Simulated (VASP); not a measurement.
Computed with PBE GGA, VASP's PBE PAW potentials (set 64) (plane waves; VASP).

VASP input:

**KPOINTS**
```
Automatic mesh
0
Gamma
10 10 10
0 0 0
```

INCAR:
```
LMAXMIX  =  4
NELM  =  100   # most electronic steps
GGA  =  PE   # PBE
EDIFF  =  1E-6
PREC  =  Accurate
ALGO  =  Normal   # blocked Davidson
ISMEAR  =  1   # Methfessel-Paxton
ISIF  =  2
SIGMA  =  0.1   # width (eV)
LWAVE  =  .FALSE.
LCHARG  =  .FALSE.
LASPH  =  .TRUE.   # aspherical one-centre terms
LREAL  =  .FALSE.
ENCUT  =  400   # plane-wave cut-off (eV)
SYSTEM  =  ZnNi
```

### POSCAR
```
ZnNi
2.889130
  1.0000000000   0.0000000000   0.0000000000
  0.0000000000   1.0000000000   0.0000000000
  0.0000000000   0.0000000000   1.0000000000
Zn Ni
1 1
Cartesian
  0.5000000000   0.5000000000   0.5000000000
  0.0000000000   0.0000000000   0.0000000000
```

POTCAR, in this order: Zn Ni (PBE.64 set). Program: vasp_std.

The resulting files:

### OSZICAR
```
       N       E                     dE             d eps       ncg     rms          rms(c)
DAV:   1     0.840510067692E+02    0.84051E+02   -0.93755E+03  1744   0.188E+03
DAV:   2    -0.547514658934E+01   -0.89526E+02   -0.87170E+02  1694   0.281E+02
DAV:   3    -0.789212852366E+01   -0.24170E+01   -0.24054E+01  1981   0.603E+01
DAV:   4    -0.791153717057E+01   -0.19409E-01   -0.19407E-01  2240   0.442E+00
DAV:   5    -0.791183141540E+01   -0.29424E-03   -0.29424E-03  2094   0.449E-01    0.969E+00
DAV:   6    -0.834753287158E+01   -0.43570E+00   -0.12512E+01  1761   0.649E+01    0.103E+01
DAV:   7    -0.709047150445E+01    0.12571E+01   -0.56028E+00  1807   0.667E+01    0.355E+00
DAV:   8    -0.707433631243E+01    0.16135E-01   -0.20184E-01  1846   0.737E+00    0.142E+00
DAV:   9    -0.706679307733E+01    0.75432E-02   -0.13712E-02  2024   0.172E+00    0.164E-01
DAV:  10    -0.706665686211E+01    0.13622E-03   -0.51970E-04  2190   0.384E-01    0.636E-02
DAV:  11    -0.706665478579E+01    0.20763E-05   -0.45962E-05  2153   0.102E-01    0.220E-02
DAV:  12    -0.706665424504E+01    0.54075E-06   -0.20853E-06  1543   0.270E-02
   1 F= -.70666542E+01 E0= -.70663425E+01  d E =-.935198E-03
```

OUTCAR:
```
------------------------ aborting loop because EDIFF is reached ----------------------------------------
  FORCE on cell =-STRESS in cart. coord.  units (eV):
  Direction    XX          YY          ZZ          XY          YZ          ZX
  --------------------------------------------------------------------------------------
  Total       -0.0006622     -0.0006622     -0.0006622     -0.0000000     -0.0000000     -0.0000000
  in kB       -0.0439927     -0.0439927     -0.0439927     -0.0000000     -0.0000000     -0.0000000
  external PRESSURE =      -0.0439927 kB  Pullay stress =       0.0000000 kB
  volume of cell :       24.12
      direct lattice vectors                 reciprocal lattice vectors
     2.889130000  0.000000000  0.000000000     0.346124958  0.000000000  0.000000000
     0.000000000  2.889130000  0.000000000     0.000000000  0.346124958  0.000000000
     0.000000000  0.000000000  2.889130000     0.000000000  0.000000000  0.346124958
 POSITION                                       TOTAL-FORCE (eV/Angst)
 -----------------------------------------------------------------------------------
      1.44457      1.44457      1.44457         0.000000      0.000000      0.000000
      0.00000      0.00000      0.00000         0.000000      0.000000      0.000000
 -----------------------------------------------------------------------------------
    total drift:                               -0.000000      0.000000      0.000000
  FREE ENERGIE OF THE ION-ELECTRON SYSTEM (eV)
  ---------------------------------------------------
  free  energy   TOTEN  =        -7.0666542450 eV

  energy  without entropy=       -7.0657190466  energy(sigma->0) =       -7.06634251
```
(Selected blocks of OUTCAR.)

The structure comes from a computed database's ZnNi entry (Pm-3m); how it stands against other phases isn't given here. The cell was not relaxed at this level. The run is one of a series of settings (KPOINTS 10×10×10 Γ-centred mesh against the base run), some of them coarse on purpose. The run is not spin-polarised, so no magnetic state was tried.
